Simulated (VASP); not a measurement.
A cell of Sn (diamond) near equilibrium:

```yaml
crystal:
  lattice:
    - [0.00000, 3.32622, 3.32622]
    - [3.32622, 0.00000, 3.32622]
    - [3.32622, 3.32622, 0.00000]
  atoms:
    - { symbol: Sn, position: [0.00000, 0.00000, 0.00000] }
    - { symbol: Sn, position: [0.25000, 0.25000, 0.25000] }
```

Level of theory: PBE GGA, VASP's PBE PAW potentials (set 64) (plane waves; VASP).

| run | ΔE (meV/atom) | σxx | σyy | σzz | largest shear component, with its sign (GPa) | largest force (eV/Å) |
|---|---|---|---|---|---|---|
| as it is | 0.0 | 0.03 | 0.03 | 0.03 | 0.00 | 0.000 |
| after one change | 36.0 | 0.05 | 0.49 | 0.49 | -2.42 | 0.989 |
Stress is in GPa, positive when the cell is compressed.

### Question
Which change was made?
A) uniaxial strain of +4.0 % along y
B) atom 2 (Sn) moved by 0.150 Å along x
C) atom 1 (Sn) moved by 0.100 Å along x
D) biaxial strain of +0.5 % in the xz plane

### Answer
B, atom 2 (Sn) moved by 0.150 Å along x

The compound is Sn in the diamond structure, grey tin, stable below 13 °C.
